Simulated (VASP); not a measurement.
Here is a VASP 6.6.1 calculation.

File INCAR:

```
PREC = Accurate
ENCUT = 520
EDIFF = 1E-6
ISMEAR = -1
SIGMA = 0.1
LREAL = False
LASPH = True
NELM = 100
ALGO = Fast
ISIF = 2
LWAVE = False
LCHARG = False
GGA = CA
NBANDS = 50
```

File KPOINTS:

```
Automatic mesh
0
Gamma
  3 3 2
```

POSCAR

```
KAs4PIO6
1.0
    2.6796590000      4.8978340000      0.0899110000
   -2.8523600000      4.9975430000      0.0746840000
    0.0264360000      0.1649910000      9.6914830000
I As O K P
1 4 6 1 1
Direct
    0.0578964447      0.9669726309      0.0203254846
    0.3248994323      0.3804224934      0.2450906114
    0.6493192706      0.6979827690      0.2299101087
    0.3260329539      0.3609445738      0.7536210162
    0.6871572674      0.6626326042      0.7821750241
    0.4431113610      0.5650788143      0.3448275221
    0.5216609119      0.9913118758      0.3287556517
   -0.0179771465      0.4945991124      0.3393988003
    1.0259719741      0.5224242087      0.6650734572
    0.5641962902      0.0015093726      0.7221064951
    0.5147713500      0.5090371418      0.6485285547
    0.0448738937     -0.0123611440      0.5053273604
    0.4591335190      0.4189780934      0.0004194287
```

Potentials or basis: VASP PAW LDA potentials, release 64 (I, As, O, K_sv, P).

Run with:

```bash
$ cat potpaw_LDA.64/I/POTCAR potpaw_LDA.64/As/POTCAR potpaw_LDA.64/O/POTCAR potpaw_LDA.64/K_sv/POTCAR potpaw_LDA.64/P/POTCAR > POTCAR
$ mpirun -np 1 vasp_std > vasp.out
```

(1) What does it give for the band gap on the k mesh?

(2) Predict the pressure.

Results:

(1) none (metal or under the smearing width).

(2) -3.3 GPa.

Caveat: the k mesh is coarse (spacing up to 0.44 Å⁻¹), so the values aren't converged; an odd number of electrons without spin polarisation forces a metal; a magnetic or distorted state may lie lower.

Run time: the LDA single point behind this (13 atoms in its input) took 2.7 min of wall time on one MPI rank of Intel Xeon 6975P-C (Granite Rapids). The host was shared, so the time is rough.
